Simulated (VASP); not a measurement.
Here is the system:

```xyz
2
Lattice="4.1019 0.0000 0.0000 0.0000 4.1019 0.0000 0.0000 0.0000 4.1019" Properties=species:S:1:pos:R:3 pbc="T T T"
Cs     0.0000     0.0000     0.0000
Cl     2.0510     2.0510     2.0510
```

Calculation: optB88-vdW, VASP's PBE PAW potentials (set 64) (plane waves; VASP). Settings: 12 bands (8 filled, 4 empty, so the density of states high in the conduction band is incomplete), 520 eV cut-off, 7×7×7 Γ-centred mesh, tetrahedra with Blöchl corrections, potentials Cs_sv Cl.

Unless said otherwise, spin-orbit coupling is left out, though it shifts the bands of the heavy elements here.

### Question
Tabulate the total density of states (states/eV per cell) against energy (eV; zero at the valence-band maximum or, without a gap, the Fermi level).

### Answer

(E (eV), DOS (states/eV)): (-9.97, 0.00); (-9.61, 0.00); (-9.37, 0.00); (-9.01, 0.00); (-8.65, 0.00); (-8.41, 0.00); (-8.05, 0.00); (-7.69, 0.00); (-7.45, 0.00); (-7.09, 0.00); (-6.85, 0.00); (-6.49, 8.44); (-6.13, 4.64); (-5.89, 6.76); (-5.53, 0.00); (-5.17, 0.00); (-4.93, 0.00); (-4.57, 0.00); (-4.21, 0.00); (-3.97, 0.00); (-3.61, 0.00); (-3.25, 0.00); (-3.01, 0.00); (-2.65, 0.00); (-2.41, 0.00); (-2.05, 0.00); (-1.69, 0.00); (-1.45, 0.00); (-1.09, 0.49); (-0.73, 8.51); (-0.49, 5.15); (-0.13, 8.36); (0.23, 0.00); (0.47, 0.00); (0.83, 0.00); (1.19, 0.00); (1.43, 0.00); (1.79, 0.00); (2.03, 0.00); (2.39, 0.00); (2.75, 0.00); (2.99, 0.00); (3.35, 0.00); (3.71, 0.00); (3.95, 0.00); (4.31, 0.00); (4.67, 0.00); (4.91, 0.00); (5.27, 0.00); (5.63, 0.22); (5.87, 0.47); (6.23, 1.57); (6.47, 2.90); (6.83, 3.17); (7.19, 2.63); (7.43, 2.06); (7.79, 1.27); (8.15, 3.76); (8.39, 3.20); (8.75, 1.61)
The topmost values are too low as a picture of the crystal, since only four empty bands were computed and higher ones are missing.
Within 2 eV below the valence-band maximum the largest weight inside VASP's projection spheres is Cl p.

The compound is CsCl in the CsCl type structure. It was relaxed first.
